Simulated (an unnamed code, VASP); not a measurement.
# Si7Ge16H12 (H-capped Ge nanowire along [001] with a Si core) in two plane-wave programs

Aim: how closely do two programs agree when they are given the same cell, functional and k mesh? The cell is taken from a series of runs on this material, whose earlier steps may have relaxed, scaled, displaced or heated it; both programs get it as it stands.

Program: the unnamed code. Level of theory: plane waves, with VASP 6.6.1 beside it; PBEsol. Results are calculated unless marked as measured.

## Step 1: The structure

The cell holds 105 atoms: 48 Ge, 21 Si and 36 H. Its edges and angles: a = 30.502 Å, b = 30.502 Å, c = 5.658 Å, α = 90.0°, β = 90.0°, γ = 90.0°. It derives from Ge (diamond-structure). As first built, before any earlier steps moved the atoms or strained the cell (in the runner's words): round section of size parameter 9.53 A cut from diamond-structure Ge (a = 5.658 A) along [001], 1 periods, broken bonds capped with H, Si core of radius 5.24 A. Vacuum lies along a and b. The structure's axis is c.

## Step 2: VASP: single point, PBEsol

A single point takes one fixed geometry, so differences don't come from the geometry; what else differs is listed under the comparison.

Lines of VASP's logs that name or quote its potential files are left out.

INCAR

```
SYSTEM = Si7Ge16H12
PREC = Accurate
ENCUT = 410
EDIFF = 1E-06
NELM = 120
ISMEAR = 0
SIGMA = 0.01
LREAL = Auto
ALGO = Normal
GGA = PS
NBANDS = 469
LORBIT = 11
LWAVE = .FALSE.
LCHARG = .FALSE.
ISIF = 2
LASPH = .TRUE.
GGA_COMPAT = .FALSE.
EFERMI = MIDGAP
```

POSCAR

```
Si7Ge16H12
1.0
   30.5017200000      0.0000000000      0.0000000000
    0.0000000000     30.5017200000      0.0000000000
    0.0000000000      0.0000000000      5.6580000000
Ge Si H
48 21 36
Direct
    0.2388500000      0.3689600000      0.2481300000
    0.2373300000      0.4340700000      0.5018000000
    0.2373500000      0.4992700000      0.2544000000
    0.2380800000      0.5646900000      0.5032600000
    0.2385900000      0.6312900000      0.2464600000
    0.3685800000      0.2373300000      0.2511900000
    0.3684300000      0.3021900000      0.4982500000
    0.3036000000      0.3031400000      0.7475300000
    0.3026700000      0.3686000000      0.9931700000
    0.3686300000      0.3682300000      0.2536900000
    0.3034000000      0.4351600000      0.7514100000
    0.3030000000      0.5003200000      0.9991100000
    0.3022200000      0.5654000000      0.7538100000
    0.3035300000      0.6311400000      0.0041300000
    0.3689600000      0.6326300000      0.2520100000
    0.3686500000      0.6975600000      0.4969600000
    0.3036100000      0.6966900000      0.7525100000
    0.3690700000      0.7626300000      0.2482500000
    0.4351300000      0.2387700000      0.0066000000
    0.4989500000      0.2372500000      0.2511500000
    0.4995500000      0.3035600000      0.5023900000
    0.4344800000      0.3035100000      0.7517900000
    0.4990700000      0.6959800000      0.5057800000
    0.4345200000      0.6953500000      0.7475900000
    0.4331600000      0.7626200000      0.0035400000
    0.4991000000      0.7621300000      0.2467800000
    0.5648900000      0.2378700000      0.9988500000
    0.6306200000      0.2377300000      0.2509600000
    0.6309700000      0.3028800000      0.4993700000
    0.5663400000      0.3021600000      0.7522900000
[... 69 atom lines left out ...]
    0.8037200000      0.5002700000      0.0959500000
    0.8043700000      0.5647000000      0.6551300000
    0.7635400000      0.6721800000      0.4047600000
    0.8023900000      0.6320900000      0.0905600000
    0.7379700000      0.6974100000      0.5851800000
    0.6962900000      0.7380800000      0.8991100000
```

KPOINTS

```
Automatic mesh
0
Gamma
1 1 2
0 0 0
```

The projector-augmented-wave data sets are Ge_d, Si and H (PBE family, release 64).

Run with:

```
> export OMP_NUM_THREADS=3
> mpirun -np 1 vasp_std
```

Numbers of over 12 decimals in the logs are rounded to 6 here.

What it wrote:

```text
[banner, memory and clock lines left out]
running    1 mpi-ranks, on    1 nodes
[...]
Offloading initialized ...    1 GPUs detected
[...]
|                                                                             |
|               ----> ADVICE to this user running VASP <----                  |
|                                                                             |
|     You enforced a specific xc type in the INCAR file but a different       |
|     [... a line on the potential file left out ...]
|     I HOPE YOU KNOW WHAT YOU ARE DOING!                                     |
|                                                                             |

 LDA part: xc-table for (Slater+PW92), standard interpolation
 POSCAR, INCAR and KPOINTS ok, starting setup
[...]
entering main loop
       N       E                     dE             d eps       ncg     rms          rms(c)
DAV:   1     0.883832158217E+04    0.88383E+04   -0.31897E+05  1964   0.205E+03
DAV:   2     0.110434237159E+04   -0.77340E+04   -0.75427E+04  2476   0.492E+02
DAV:   3    -0.342106778234E+03   -0.14464E+04   -0.14003E+04  2571   0.214E+02
DAV:   4    -0.471376349386E+03   -0.12927E+03   -0.12779E+03  2144   0.699E+01
[...]
DAV:  29    -0.463520040434E+03   -0.42277E-05   -0.15327E-07  1264   0.196E-03    0.196E-04
DAV:  30    -0.463520042531E+03   -0.20965E-05   -0.11003E-07  1224   0.123E-03    0.104E-04
DAV:  31    -0.463520042876E+03   -0.34506E-06   -0.45483E-08  1264   0.109E-03
   1 F= -.46352004E+03 E0= -.46352004E+03  d E =0.000000E+00
```

From OUTCAR (step 2):

```text
  FREE ENERGIE OF THE ION-ELECTRON SYSTEM (eV)
  ---------------------------------------------------
  free  energy   TOTEN  =      -463.5200428757 eV

  energy  without entropy=     -463.5200428757  energy(sigma->0) =     -463.52004288
```

## Step 3: unnamed code: single point, PBEsol

The unnamed code runs on its default PAW (the set named soft_2) files.

The same cell, functional and mesh now go to the unnamed code, which takes its cutoff from its data sets.

input.yaml

```yaml
crystal:
  lattice:
    - [30.50172, 0.0, 0.0]
    - [0.0, 30.50172, 0.0]
    - [0.0, 0.0, 5.658]
  atoms:
    - { symbol: Ge, position: [0.23885, 0.36896, 0.24813] }
    - { symbol: Ge, position: [0.23733, 0.43407, 0.5018] }
    - { symbol: Ge, position: [0.23735, 0.49927, 0.2544] }
    - { symbol: Ge, position: [0.23808, 0.56469, 0.50326] }
    - { symbol: Ge, position: [0.23859, 0.63129, 0.24646] }
    - { symbol: Ge, position: [0.36858, 0.23733, 0.25119] }
    - { symbol: Ge, position: [0.36843, 0.30219, 0.49825] }
    - { symbol: Ge, position: [0.3036, 0.30314, 0.74753] }
    - { symbol: Ge, position: [0.30267, 0.3686, 0.99317] }
    - { symbol: Ge, position: [0.36863, 0.36823, 0.25369] }
    - { symbol: Si, position: [0.36867, 0.43268, 0.50529] }
    - { symbol: Ge, position: [0.3034, 0.43516, 0.75141] }
    - { symbol: Ge, position: [0.303, 0.50032, 0.99911] }
    - { symbol: Si, position: [0.3696, 0.50073, 0.25112] }
    - { symbol: Si, position: [0.36965, 0.5646, 0.49729] }
    - { symbol: Ge, position: [0.30222, 0.5654, 0.75381] }
    - { symbol: Ge, position: [0.30353, 0.63114, 0.00413] }
    - { symbol: Ge, position: [0.36896, 0.63263, 0.25201] }
    - { symbol: Ge, position: [0.36865, 0.69756, 0.49696] }
    - { symbol: Ge, position: [0.30361, 0.69669, 0.75251] }
    - { symbol: Ge, position: [0.36907, 0.76263, 0.24825] }
    - { symbol: Ge, position: [0.43513, 0.23877, 0.0066] }
    - { symbol: Ge, position: [0.49895, 0.23725, 0.25115] }
    - { symbol: Ge, position: [0.49955, 0.30356, 0.50239] }
    - { symbol: Ge, position: [0.43448, 0.30351, 0.75179] }
    - { symbol: Si, position: [0.4338, 0.36858, 0.99541] }
    - { symbol: Si, position: [0.49952, 0.36861, 0.24372] }
    - { symbol: Si, position: [0.50037, 0.4344, 0.49668] }
    - { symbol: Si, position: [0.43462, 0.43577, 0.75161] }
    - { symbol: Si, position: [0.43411, 0.49949, 0.99661] }
[... 69 atom lines left out ...]
    - { symbol: H, position: [0.80372, 0.50027, 0.09595] }
    - { symbol: H, position: [0.80437, 0.5647, 0.65513] }
    - { symbol: H, position: [0.76354, 0.67218, 0.40476] }
    - { symbol: H, position: [0.80239, 0.63209, 0.09056] }
    - { symbol: H, position: [0.73797, 0.69741, 0.58518] }
    - { symbol: H, position: [0.69629, 0.73808, 0.89911] }
kpoints:
  mp_grid: { grid: [1, 1, 2] }
hamiltonian:
  xc: pbesol
scf:
  occupations: { method: fixed }
output:
  forces: true
  populations: true
  dos:
    method: { smearing: { sigma: 0.15 } }
    de: 0.1
    projected:
      site_lists:
        Ge: [Ge]
        H: [H]
        Si: [Si]
        wire: [0, 1, 2, 3, 4, 5, 6, 7, 8, 9, 10, 11, 12, 13, 14, 15, 16, 17, 18, 19, 20, 21, 22, 23, 24, 25, 26, 27, 28, 29, 30, 31, 32, 33, 34, 35, 36, 37, 38, 39, 40, 41, 42, 43, 44, 45, 46, 47, 48, 49, 50, 51, 52, 53, 54, 55, 56, 57, 58, 59, 60, 61, 62, 63, 64, 65, 66, 67, 68]
        hydrogen: [69, 70, 71, 72, 73, 74, 75, 76, 77, 78, 79, 80, 81, 82, 83, 84, 85, 86, 87, 88, 89, 90, 91, 92, 93, 94, 95, 96, 97, 98, 99, 100, 101, 102, 103, 104]
  eigenvalues: true
```

Run with:

```
> dft run input.yaml --threads 6 --pin off --max-ram 102400MiB --backend cuda --events-out ev --progress --plain --runs-dir out
```

What it wrote:

```text
Engine: dft, x86_64-unknown-linux-gnu
Pseudopotentials: kind: paw
Pseudopotential: Ge, paw, valence charge 14, recommended cutoff 420 eV (normal), Ge.paw
Pseudopotential: Si, paw, valence charge 4, recommended cutoff 420 eV (normal), Si.paw
Pseudopotential: H, paw, valence charge 1, recommended cutoff 420 eV (normal), H.paw
Functional definition: PBEsol
  exchange = pbesol_x
  correlation = pbesol_c
device memory: the entry about to start is reckoned to put 26.7 GiB on a device that reports 78.6 GiB free
GPU FFT provider: cuFFT
GPU libraries: cuBLAS 13.8.2, cuFFT 12.4.0, cuSOLVER 12.3.4
Crystal: 105 atoms, lattice volume = 5263.948 Å³
Basis set: ecut = 420 eV, 103067 PW (Γ), exchange–correlation on 432×432×80 points (8 copies of the dense FFT grid, shifted against one another)
Bands: 501, of which v1, the nominal top of the filled ones, is band 396 counted from 1 (395 counted from 0)
Symmetry: 1 space group operations
Space group: P1 (ITA 1), of the structure as read, at distance tolerance 1.7e-4 Å
k-points: 2
Non-local potential: Ge, projectors of the file, l = 0: 2, l = 1: 2, l = 2: 3, l = 3: 1
Non-local potential: Si, projectors of the file, l = 0: 2, l = 1: 2, l = 2: 2
Non-local potential: H, projectors of the file, l = 0: 2, l = 1: 1
PAW form: soft (Blöchl's): semilocal exchange-correlation on the pseudo side does not see the compensation charge
PAW frozen core: Ge, regenerated for the run's functional, and the local potential with it (the file was generated under x = pbe(κ = 0.804, μ = 0.219515), c = pbe(β = 0.066725))
PAW frozen core: Si, regenerated for the run's functional, and the local potential with it (the file was generated under x = pbe(κ = 0.804, μ = 0.219515), c = pbe(β = 0.066725))
PAW one-centre angular grid: Ge, 590 points (default); XC on 64 Gauss nodes
PAW one-centre angular grid: Si, 110 points (default); XC on 64 Gauss nodes
PAW one-centre angular grid: H, 110 points (default); XC on 64 Gauss nodes
Initial density: superposition of atomic densities (neutral atoms: chi_scale 0, normalization atom), corrected by the library's trained network
Initial wavefunctions: pseudopotential atomic-orbital guess
GPU buffer pool allocated for 1866240 grid points (all kernels)
GPU transforms: local potential and band sums: pruned to the plane-wave sphere, on 216×216×40
Functional: x = pbesol(κ = 0.804, μ = 0.123457), c = pbesol(β = 0.046)
SCF iter   1: F=—  HF=-217769.715651 eV  |F-HF|=—  |Δ(HF+E_count)|=         —  Δρ=2.61e-3  dr2=1.26e0  ethr=1.77e-3  ⟨swp⟩=5.0  Hψ=3182  notcnv=0  defer=200
preconditioner: auto → Resta (q_TF=auto, 1.990 Å⁻¹)  ε∞=2.1  [insulator: Δε(μ)=1.482 eV  Ē_g=8.600 eV  n_scr=686 (ndim 8)  ℏωp=9.0 eV  f_vac=0.630  ε∞_Penn≈2.1  vacuum switching on, ρ_ref=5.4e-3 e/Å³]
SCF iter   2: F=—  HF=-217769.673616 eV  |F-HF|=—  |Δ(HF+E_count)|=   4.20e-2  Δρ=1.37e-3  dr2=1.42e0  ethr=1.59e-4  ⟨swp⟩=3.0  Hψ=1296  notcnv=0  defer=206
SCF iter   3: F=—  HF=-217769.550084 eV  |F-HF|=—  |Δ(HF+E_count)|=   1.24e-1  Δρ=7.53e-4  dr2=1.65e-1  ethr=1.59e-4  ⟨swp⟩=4.0  Hψ=982  notcnv=0  defer=206
SCF iter   4: F=—  HF=-217769.549321 eV  |F-HF|=—  |Δ(HF+E_count)|=   7.63e-4  Δρ=2.94e-4  dr2=1.30e-2  ethr=2.08e-5  ⟨swp⟩=2.5  Hψ=1045  notcnv=0  defer=206
SCF iter   5: F=—  HF=-217769.554626 eV  |F-HF|=—  |Δ(HF+E_count)|=   5.31e-3  Δρ=9.94e-5  dr2=1.94e-3  ethr=1.64e-6  ⟨swp⟩=2.0  Hψ=1185  notcnv=0  defer=206
SCF iter   6: F=—  HF=-217769.555600 eV  |F-HF|=—  |Δ(HF+E_count)|=   9.74e-4  Δρ=4.32e-5  dr2=2.42e-4  ethr=2.45e-7  ⟨swp⟩=2.0  Hψ=1098  notcnv=0  defer=202
SCF iter   7: F=—  HF=-217769.555652 eV  |F-HF|=—  |Δ(HF+E_count)|=   5.19e-5  Δρ=2.13e-5  dr2=9.65e-5  ethr=3.05e-8  ⟨swp⟩=2.0  Hψ=1119  notcnv=0  defer=197
SCF iter   8: F=—  HF=-217769.557199 eV  |F-HF|=—  |Δ(HF+E_count)|=   1.55e-3  Δρ=9.78e-6  dr2=1.12e-5  ethr=1.22e-8  ⟨swp⟩=2.0  Hψ=1001  notcnv=0  defer=194
SCF iter   9: F=—  HF=-217769.557213 eV  |F-HF|=—  |Δ(HF+E_count)|=   1.40e-5  Δρ=3.88e-6  dr2=2.54e-6  ethr=1.41e-9  ⟨swp⟩=2.0  Hψ=1213  notcnv=0  defer=194
SCF iter  10: F=—  HF=-217769.557215 eV  |F-HF|=—  |Δ(HF+E_count)|=   2.22e-6  Δρ=1.80e-6  dr2=4.17e-7  ethr=3.21e-10  ⟨swp⟩=2.0  Hψ=1020  notcnv=0  defer=194
SCF iter  11: F=-217769.557216 eV  HF=-217769.557216 eV  |F-HF|=2.36e-7  |Δ(HF+E_count)|=   3.09e-7  Δρ=8.25e-7  dr2=9.50e-8  ethr=1.26e-11  ⟨swp⟩=16.5  Hψ=5557  notcnv=0
SCF 1 converged in 11 iterations: F = -217769.557216 eV  dr2 = 9.50e-8
  greatest PAW one-centre occupation: 0.998 electrons in one spin orbital (limit 2), on the Ge atom at site 19 (counted from 0), in its partial waves of l = 2
SCF converged after 11 iterations
Free energy (F): -217769.557216 eV
Harris-Foulkes:  -217769.557216 eV  (|F-HF|=2.36e-7)
Internal energy: -217769.557216 eV  (E = F + TS)
E sigma→0 (E₀):  -217769.557216 eV
Fermi energy:    -1.250764 eV
[...]
k-point 1: bands = [... 392 lower, -2.0915, -2.0613, -2.0453, -2.0273, 0.3447, 0.4653, 0.4924, 0.6371, ... 101 higher]
--- Löwdin populations: 105 sites ---
  site symbol       q [e]
     0     Ge     13.8745
     1     Ge     13.9292
     2     Ge     13.9296
     3     Ge     13.9339
     4     Ge     13.8662
     5     Ge     13.8566
     6     Ge     13.9981
     7     Ge     13.8607
     8     Ge     13.9963
     9     Ge     14.0192
    10     Si      3.9334
    11     Ge     13.9990
    12     Ge     13.9976
    13     Si      3.9599
    14     Si      3.9388
    15     Ge     13.9957
    16     Ge     13.9961
    17     Ge     14.0152
    18     Ge     13.9945
    19     Ge     13.8574
    20     Ge     13.8538
    21     Ge     13.9422
    22     Ge     13.9213
    23     Ge     13.9989
[...]
97      H      1.0214
    98      H      1.0102
    99      H      1.0150
   100      H      1.0093
   101      H      1.0203
   102      H      1.0214
   103      H      1.0233
   104      H      1.0276
  spilling = 0.003436 (of n_electrons = 792.000000)
```

The job ended after 9.2 s (1 × NVIDIA H100 80GB HBM3 with 6 threads of AMD EPYC 7R13 (Zen 3), shared host; peak memory 3.3 GiB).

Reading the cycles: dr2 is the Hartree energy of the density residual (eV), the measure of convergence; HF is the Harris–Foulkes estimate of the energy, which meets the free energy F at convergence.

## Step 4: Side by side

Known differences besides the potentials themselves: fixed occupations in the unnamed code, narrow Gaussian smearing in VASP; the cutoff is 420 eV in the unnamed code and 410 eV in VASP (PREC = Accurate, projectors in real space); the unnamed code makes its cores anew for this functional, VASP keeps those of its PBE data sets. Total energies have different zeros and are not compared.

Compared:

| quantity | unnamed code | VASP | difference |
| --- | --- | --- | --- |
| gap on the k mesh (eV) | 1.458 | 1.459 | 0.000 |

Forces on 9 of the 105 atoms, those with the largest forces and the largest differences (eV/Å; atoms numbered as in POSCAR):

| atom | unnamed code x, y, z | VASP x, y, z |
| --- | --- | --- |
| Ge4 | 0.522, 0.386, -0.950 | 0.505, 0.385, -0.936 |
| Ge18 | 0.662, 0.198, 0.820 | 0.645, 0.213, 0.816 |
| Ge23 | 0.261, -0.137, -0.963 | 0.259, -0.132, -0.959 |
| Ge37 | -0.972, -0.068, 0.739 | -0.953, -0.084, 0.733 |
| Ge39 | -0.373, 1.086, -0.196 | -0.353, 1.066, -0.197 |
| Ge40 | -0.877, -0.227, -1.010 | -0.857, -0.228, -0.997 |
| Ge47 | 0.318, -0.974, -0.314 | 0.331, -0.953, -0.314 |
| H83 | -0.573, 0.209, -0.216 | -0.550, 0.211, -0.199 |
| H96 | 0.738, -0.157, -0.391 | 0.714, -0.158, -0.373 |

The forces differ by 9.7 meV/Å r.m.s., which is 2.9 % of the r.m.s. force of 0.339 eV/Å (both taken over all components). A gap on the mesh is an upper bound, since the band edges may lie between its points. Where the cell holds vacuum, a pressure given here is an average over it and none of the material.

## Step 5: Outcome

* r.m.s. force difference (single point, PBEsol): 2.9 % of the r.m.s. force

The r.m.s. force difference is 2.9 % of the r.m.s. force (single point, PBEsol), at about the 3 % picked in this series as the mark of a large difference. Such differences can come from data sets, numerical settings and the points named under the comparisons, not from the functional's error against experiment.

[Lines on the potential files, build, host, timing and source positions are cut from VASP's logs without a mark.]

[Logs are printed without paths, hosts, clocks, repeated set-up lines and the standing remarks that a program may print on its own settings, such as how far it seeks lower states.]

[Hosts, paths, dates, database ids (printed as entryN), source tags and the programs' standing remarks are cut or masked in the printed files.]

[VASP runs that did not converge can be left out without a line of their own.]
